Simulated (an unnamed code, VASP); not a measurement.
# AlGaAs2 (GaAs/AlAs (001) superlattice, 8 and 8 atomic planes, on GaAs) in two plane-wave programs, part 2 of 2

Aim: how closely do two programs agree when they are given the same cell, functional and k mesh? Of the first pair: The structure shown is the start of the unnamed-code relaxation below; VASP solves that cell, so the two are compared at the walk's first step.

VASP 6.6.1 and the unnamed code.

So far: The starting structure; the unnamed code: relaxation, PBE.

**3. VASP: single point, PBE, start cell, pair 1**

Level of this step: PBE; plane waves and PAW (Ga_d, As, Al) (VASP).

The same cell, functional, mesh and smearing now go to VASP, with its own data sets.

Lines of VASP's logs that name or quote its potential files are left out.

INCAR reads:

```
SYSTEM = AlGaAs2
PREC = Accurate
ENCUT = 400
EDIFF = 1E-06
NELM = 120
ISMEAR = -1
SIGMA = 0.025
LREAL = Auto
ALGO = Normal
GGA = PE
NBANDS = 256
LORBIT = 11
LWAVE = .FALSE.
LCHARG = .FALSE.
ISIF = 2
LASPH = .TRUE.
GGA_COMPAT = .FALSE.
EFERMI = MIDGAP
KPAR = 4
```

POSCAR reads:

```
AlGaAs2
1.0
    8.1175900000      0.0000000000      0.0000000000
    0.0000000000      8.1175900000      0.0000000000
    0.0000000000      0.0000000000     22.9600000000
Ga As Al
16 32 16
Direct
    0.0001724650      0.0020203041      0.9987282230
    0.2531909101      0.2540655539      0.1259320557
    0.2479184093      0.7487690312      0.1251698606
    0.4998774267      0.9996070262      0.0008797909
    0.9969584569      0.9991142691      0.2511803136
    0.2526735152      0.2495937834      0.3762587108
    0.2508749518      0.7478451117      0.3759102787
    0.5002716323      0.0001355082      0.2507317073
    0.5001607620      0.5045955758      0.9998693380
    0.7498654157      0.7491262801      0.1253702091
    0.7524770283      0.2546815003      0.1242116725
    0.9989294852      0.5023042553      0.9996385017
    0.4955658022      0.5021317903      0.2519294425
    0.7496559940      0.7467733650      0.3754486063
    0.7473400357      0.2517495956      0.3752395470
    0.9994099234      0.5002839513      0.2510583624
    0.2474379711      0.9957635209      0.0642813589
    0.5017991793      0.2478075389      0.1893684669
    0.4985346636      0.7515900655      0.1879703833
    0.7488799015      0.9996809398      0.0629790941
    0.2521438013      0.0002956543      0.3130879791
    0.5003455459      0.2498771187      0.4385888502
    0.4992491614      0.7482639552      0.4389982578
    0.7510233949      0.0031536454      0.3141898955
    0.2467111544      0.0002340596      0.5628614983
    0.4969578409      0.2506039354      0.6891289199
    0.5014788872      0.7494342533      0.6885714286
    0.7497299075      0.0002094218      0.5646080139
    0.2478691336      0.0028210343      0.8131489547
    0.4982390094      0.2502836433      0.9375000000
    0.4977832091      0.7500009239      0.9368989547
    0.7491878747      0.0047058302      0.8136716028
    0.7496559940      0.5015774386      0.0629094077
    0.0019463905      0.7475740953      0.1876785714
    0.0007514546      0.2530184451      0.1879790941
    0.2486575449      0.4989411882      0.0617987805
    0.7504074485      0.4996310481      0.3138588850
    0.0007760924      0.7492741072      0.4379311847
    0.0020942176      0.2508995897      0.4382883275
    0.2504684272      0.5026368664      0.3141419861
    0.7490277287      0.5001361241      0.5622081882
    0.9975867222      0.7489414962      0.6878310105
    0.0008746438      0.2483618907      0.6877090592
    0.2512198818      0.5000868484      0.5642421603
    0.7517009359      0.4986824907      0.8131620209
    0.0038188674      0.7519103576      0.9373388502
    0.9992990530      0.2500495837      0.9385714286
    0.2500249458      0.5024644014      0.8123693380
    0.9942113361      0.0021065365      0.5002308362
    0.2528706180      0.2512937953      0.6255008711
    0.2501850919      0.7534748614      0.6263806620
    0.4995817724      0.9965149755      0.5030618467
    0.0001971028      0.0003942057      0.7509015679
    0.2488669667      0.2517249578      0.8754398955
    0.2506162543      0.7506907838      0.8756707317
    0.5009245355      0.9975374465      0.7491898955
    0.4990643775      0.4996803238      0.5008493031
    0.7501857078      0.7499146914      0.6258710801
    0.7498900536      0.2455038996      0.6258188153
    0.0013550820      0.5048789111      0.5018510453
    0.5010970005      0.4982759661      0.7508710801
    0.7523168822      0.7517994873      0.8751916376
    0.7463545215      0.2493966805      0.8752918118
    0.0015152280      0.5024890392      0.7497212544
```

KPOINTS reads:

```
Automatic mesh
0
Gamma
2 2 1
0 0 0
```

Potentials, in the order of the species: Ga_d, As and Al (PBE family, release 64).

Run with:

```sh
$ mpirun -np 8 vasp_std
```

Numbers of over 12 decimals in the logs are rounded to 6 here.

What it wrote:

```text
[banner, memory and clock lines left out]
running    8 mpi-ranks, on    1 nodes
[...]
|                                                                             |
|           W    W    AA    RRRRR   N    N  II  N    N   GGGG   !!!           |
|           W    W   A  A   R    R  NN   N  II  NN   N  G    G  !!!           |
|           W    W  A    A  R    R  N N  N  II  N N  N  G       !!!           |
|           W WW W  AAAAAA  RRRRR   N  N N  II  N  N N  G  GGG   !            |
|           WW  WW  A    A  R   R   N   NN  II  N   NN  G    G                |
|           W    W  A    A  R    R  N    N  II  N    N   GGGG   !!!           |
|                                                                             |
|     For optimal performance we recommend to set                             |
|       NCORE = 2 up to number-of-cores-per-socket                            |
|     NCORE specifies how many cores store one orbital (NPAR=cpu/NCORE).      |
|     This setting can greatly improve the performance of VASP for DFT.       |
|     The default, NCORE=1 might be grossly inefficient on modern             |
|     multi-core architectures or massively parallel machines. Do your        |
|     Unfortunately you need to use the default for GW and RPA                |
|     calculations (for HF NCORE is supported but not extensively tested      |
|     yet).                                                                   |
|                                                                             |

 LDA part: xc-table for (Slater+PW92), standard interpolation
 POSCAR, INCAR and KPOINTS ok, starting setup
[...]
entering main loop
       N       E                     dE             d eps       ncg     rms          rms(c)
DAV:   1     0.344376774208E+04    0.34438E+04   -0.13677E+05  2064   0.154E+03
DAV:   2     0.386722060554E+03   -0.30570E+04   -0.29375E+04  2376   0.404E+02
DAV:   3    -0.217521555215E+03   -0.60424E+03   -0.55512E+03  2496   0.164E+02
DAV:   4    -0.283960515684E+03   -0.66439E+02   -0.65186E+02  2744   0.480E+01
[...]
DAV:  15    -0.280769363579E+03   -0.96649E-05   -0.50233E-05  2488   0.562E-02    0.367E-03
DAV:  16    -0.280769366296E+03   -0.27178E-05   -0.26739E-05  2392   0.224E-02    0.289E-03
DAV:  17    -0.280769366808E+03   -0.51141E-06   -0.29448E-06  1544   0.125E-02
   1 F= -.28076937E+03 E0= -.28076937E+03  d E =-.674716E-07
```

Parts of OUTCAR (step 3):

```text
  Total        2.6045601      4.2000599     -5.3891063     -0.0150243     -0.4561619     -0.0281190
  in kB        2.7581562      4.4477458     -5.7069126     -0.0159104     -0.4830626     -0.0297772
  external PRESSURE =       0.4996631 kB  Pullay stress =       0.0000000 kB

 POSITION                                       TOTAL-FORCE (eV/Angst)
 -----------------------------------------------------------------------------------
      0.00140      0.01640     22.93080        -0.009774     -0.147110      0.499789
      2.05530      2.06240      2.89140        -0.059236     -0.323142     -0.000624
      2.01250      6.07820      2.87390         0.166138     -0.180881      0.028608
      4.05780      8.11440      0.02020        -0.206197     -0.014704      0.037714
      8.09290      8.11040      5.76710         0.262464      0.082984     -0.173258
      2.05110      2.02610      8.63890        -0.087000     -0.010883     -0.107305
      2.03650      6.07070      8.63090         0.021738      0.340588      0.033674
      4.06100      0.00110      5.75680         0.094022     -0.100510      0.095346
      4.06010      4.09610     22.95700        -0.041345     -0.259459      0.030541
      6.08710      6.08110      2.87850        -0.002580      0.103560      0.146365
      6.10830      2.06740      2.85190        -0.140097     -0.292942      0.284226
      8.10890      4.07750     22.95170        -0.020222     -0.056378      0.104116
      4.02280      4.07610      5.78430         0.311851     -0.067663     -0.234787
      6.08540      6.06200      8.62030        -0.011188      0.239237      0.124062
[...]
-----------------------------------------------------------------------------------
    total drift:                               -0.001391      0.011143     -0.019040

  FREE ENERGIE OF THE ION-ELECTRON SYSTEM (eV)
  ---------------------------------------------------
  free  energy   TOTEN  =      -280.7693668079 eV

  energy  without entropy=     -280.7693667404  energy(sigma->0) =     -280.76936677

[... 2 further parts left out ...]
```

The run ends at a pressure of 0.05 GPa, with forces up to 0.56 eV/Å.

**4. Side by side**

Known differences besides the potentials themselves: the data sets hold 736 valence electrons in the unnamed code (on its default PAW (the set named soft_2) files) and 416 in VASP; the cutoff is 420 eV in the unnamed code and 400 eV in VASP (PREC = Accurate, projectors in real space). Total energies have different zeros and are not compared.

Forces on 9 of the 64 atoms, those with the largest forces and the largest differences (eV/Å; atoms numbered as in POSCAR):

```tsv
atom	unnamed code x, y, z	VASP x, y, z
Ga1	-0.009, -0.147, 0.494	-0.010, -0.147, 0.500
As17	0.067, 0.476, -0.267	0.067, 0.484, -0.270
As18	0.080, 0.396, -0.227	0.078, 0.394, -0.224
As21	-0.196, -0.060, 0.051	-0.193, -0.061, 0.040
As31	0.348, 0.178, -0.006	0.356, 0.179, -0.013
As32	-0.007, -0.364, -0.270	-0.015, -0.360, -0.269
As47	-0.113, 0.208, -0.412	-0.112, 0.211, -0.430
Al56	-0.132, 0.184, 0.415	-0.133, 0.185, 0.419
Al59	-0.076, 0.507, 0.141	-0.077, 0.509, 0.143
```

The forces differ by 3.4 meV/Å r.m.s., which is 1.9 % of the r.m.s. force of 0.177 eV/Å (both taken over all components).

**5. The unnamed code: relaxation, PBE**

This run makes the geometry at which the two programs are then compared. The cell compared in this pair holds 1503.01 Å³, against 1512.96 Å³ for the pair before.

The structure compared here is the end of the unnamed-code relaxation.

This is the run of step 2 again, met here at its other cell.

**6. VASP: single point, PBE, cell relaxed in part, pair 2**

The same cell, functional, mesh and smearing now go to VASP, with its own data sets.

Edit INCAR of step 3 so:

```diff
@@ -2,3 +2,3 @@
 PREC = Accurate
-ENCUT = 400
+ENCUT = 500
 EDIFF = 1E-06
```

POSCAR reads:

```
AlGaAs2
1.0
    8.1175900000      0.0000000000      0.0000000000
    0.0000000000      8.1175900000      0.0000000000
    0.0000000000      0.0000000000     22.8091060000
Ga As Al
16 32 16
Direct
    0.9998800000      0.0004300000      0.0002500000
    0.2502000000      0.2504600000      0.1255900000
    0.2498600000      0.7504800000      0.1255200000
    0.4999100000      0.0004200000      0.0003400000
    0.9997200000      0.0003300000      0.2508500000
    0.2499100000      0.2502300000      0.3761300000
    0.2499700000      0.7503100000      0.3760200000
    0.4998200000      0.0004000000      0.2507800000
    0.4998200000      0.5004000000      0.0002500000
    0.7499500000      0.7503200000      0.1255700000
    0.7500500000      0.2504900000      0.1255000000
    0.9998400000      0.5003400000      0.0003300000
    0.4996700000      0.5004900000      0.2508400000
    0.7499900000      0.7502200000      0.3760800000
    0.7498900000      0.2503300000      0.3760200000
    0.9997400000      0.5002600000      0.2507700000
    0.2498200000      0.0004500000      0.0629300000
    0.5001900000      0.2504600000      0.1882100000
    0.4999000000      0.7503900000      0.1881500000
    0.7499500000      0.0003000000      0.0629600000
    0.2498800000      0.0003900000      0.3134200000
    0.4999900000      0.2503100000      0.4390400000
    0.4999300000      0.7503400000      0.4390000000
    0.7497900000      0.0002700000      0.3134600000
    0.2496900000      0.0003700000      0.5633900000
    0.4998400000      0.2506000000      0.6882000000
    0.4997700000      0.7505400000      0.6881600000
    0.7497600000      0.0003600000      0.5634300000
    0.2498300000      0.0004800000      0.8129000000
    0.4996900000      0.2503700000      0.9373500000
    0.5000000000      0.7505000000      0.9373300000
    0.7498000000      0.0006100000      0.8129600000
    0.7497800000      0.5004100000      0.0629100000
    0.9999200000      0.7503400000      0.1881800000
    0.0000700000      0.2502300000      0.1881500000
    0.2499000000      0.5003900000      0.0629200000
    0.7498200000      0.5003600000      0.3134100000
    0.0000300000      0.7506200000      0.4390200000
    0.9998000000      0.2507200000      0.4390300000
    0.2497100000      0.5002300000      0.3134500000
    0.7497100000      0.5004400000      0.5634000000
    0.9997100000      0.7504000000      0.6881900000
    0.9997900000      0.2504100000      0.6881600000
    0.2497900000      0.5004400000      0.5634300000
    0.7498600000      0.5005700000      0.8129200000
    0.9999200000      0.7503400000      0.9373500000
    0.9997300000      0.2504400000      0.9373200000
    0.2498400000      0.5005800000      0.8129400000
    0.9997000000      0.0006800000      0.5010400000
    0.2498700000      0.2503800000      0.6257900000
    0.2497400000      0.7504500000      0.6258100000
    0.4998000000      0.0003000000      0.5010700000
    0.9997700000      0.0004400000      0.7505700000
    0.2497300000      0.2504700000      0.8752700000
    0.2499300000      0.7505500000      0.8753100000
    0.4998700000      0.0005100000      0.7505400000
    0.4997200000      0.5003800000      0.5010300000
    0.7497700000      0.7504000000      0.6257900000
    0.7497700000      0.2504400000      0.6257700000
    0.9998200000      0.5006600000      0.5010800000
    0.4998000000      0.5006100000      0.7505600000
    0.7499700000      0.7505300000      0.8752800000
    0.7497000000      0.2506100000      0.8753100000
    0.9999000000      0.5004100000      0.7505600000
```

KPOINTS is that of step 3.

Run with:

```sh
$ mpirun -np 8 vasp_std
```

What it wrote:

```text
[banner, memory and clock lines left out]
running    8 mpi-ranks, on    1 nodes
[...]
[... a notice as in an earlier step ...]

 LDA part: xc-table for (Slater+PW92), standard interpolation
 POSCAR, INCAR and KPOINTS ok, starting setup
[...]
entering main loop
       N       E                     dE             d eps       ncg     rms          rms(c)
DAV:   1     0.404333269551E+04    0.40433E+04   -0.15222E+05  2080   0.179E+03
DAV:   2     0.602619362344E+03   -0.34407E+04   -0.33234E+04  2264   0.467E+02
DAV:   3    -0.189995897940E+03   -0.79262E+03   -0.72726E+03  2552   0.186E+02
DAV:   4    -0.281803025206E+03   -0.91807E+02   -0.89807E+02  2648   0.562E+01
[...]
DAV:  15    -0.281017874330E+03   -0.16970E-04   -0.16228E-04  2760   0.488E-02    0.346E-03
DAV:  16    -0.281017877455E+03   -0.31242E-05   -0.17818E-05  1968   0.150E-02    0.204E-03
DAV:  17    -0.281017877611E+03   -0.15595E-06   -0.18306E-06  1424   0.993E-03
   1 F= -.28101788E+03 E0= -.28101788E+03  d E =-.180494E-07
```

OUTCAR, selected parts (step 6):

```text
  Total        6.8586669      6.8663483      1.5783827      0.0030746     -0.0151232     -0.0051225
  in kB        7.3111856      7.3193737      1.6825206      0.0032775     -0.0161210     -0.0054605
  external PRESSURE =       5.4376933 kB  Pullay stress =       0.0000000 kB

 POSITION                                       TOTAL-FORCE (eV/Angst)
 -----------------------------------------------------------------------------------
      8.11662      0.00349      0.00570        -0.001889     -0.004024      0.004628
      2.03102      2.03313      2.86460        -0.001999     -0.004002     -0.005160
      2.02826      6.09209      2.86300         0.002026     -0.005398     -0.001660
      4.05806      0.00341      0.00776         0.000153     -0.004471     -0.000829
      8.11532      0.00268      5.72166         0.005647     -0.000744     -0.004183
      2.02867      2.03126      8.57919         0.000556      0.004412     -0.003851
      2.02915      6.09071      8.57668        -0.000359      0.002055      0.000207
      4.05733      0.00325      5.72007         0.004024     -0.001904      0.001359
      4.05733      4.06204      0.00570        -0.000462      0.000997      0.000458
      6.08779      6.09079      2.86414        -0.000174     -0.000522     -0.003099
      6.08860      2.03338      2.86254         0.002232     -0.008245      0.002586
      8.11629      4.06155      0.00753         0.001834     -0.001040     -0.003964
      4.05612      4.06277      5.72144         0.004265     -0.001947     -0.001487
      6.08811      6.08998      8.57805         0.001606      0.003508      0.000360
[...]
-----------------------------------------------------------------------------------
    total drift:                               -0.010841      0.017436     -0.010592

  FREE ENERGIE OF THE ION-ELECTRON SYSTEM (eV)
  ---------------------------------------------------
  free  energy   TOTEN  =      -281.0178776106 eV

  energy  without entropy=     -281.0178775925  energy(sigma->0) =     -281.01787760

[... 1 part as in an earlier step ...]

[... 1 further part left out ...]
```

The run ends at a pressure of 0.54 GPa, with forces up to 0.0098 eV/Å.

**7. Comparison**

What differs besides the data sets and the points named for the pairs above, as far as they apply: the data sets hold 736 valence electrons in the unnamed code (on its default PAW (the set named soft_2) files) and 416 in VASP; the cutoff is 420 eV in the unnamed code and 500 eV in VASP (PREC = Accurate, projectors in real space). Total energies have different zeros and are not compared.

Compared:

```tsv
quantity	unnamed code	VASP	difference
pressure (GPa)	0.38	0.54	-0.17
gap on the k mesh (eV)	0.872	0.875	-0.004
```

The largest component of a force difference here is 8 meV/Å. A gap on the mesh is an upper bound, since the band edges may lie between its points.

**8. Outcome**

| Item | Value |
| --- | --- |
| r.m.s. force difference (single point, PBE, start cell, pair 1) | 3.4 meV/Å |
| difference in gap on the k mesh (single point, PBE, cell relaxed in part, pair 2) | -0.0037 eV |

What this shows: The r.m.s. force difference is 3.4 meV/Å (single point, PBE, start cell, pair 1), within the 12 meV/Å picked in this series as the mark of a large difference. The data sets hold unlike numbers of valence electrons (736 in the unnamed code and 416 in VASP), so part of the differences may come from the potentials. How closely two codes agree says nothing of how well the functional describes the real material.

[Lines on the potential files, build, host, timing and source positions are cut from VASP's logs without a mark.]

[Logs are printed without paths, hosts, clocks, repeated set-up lines and the standing remarks that a program may print on its own settings, such as how far it seeks lower states.]

[Hosts, paths, dates, database ids (printed as entryN), source tags and the programs' standing remarks are cut or masked in the printed files.]

[VASP runs that did not converge can be left out without a line of their own.]
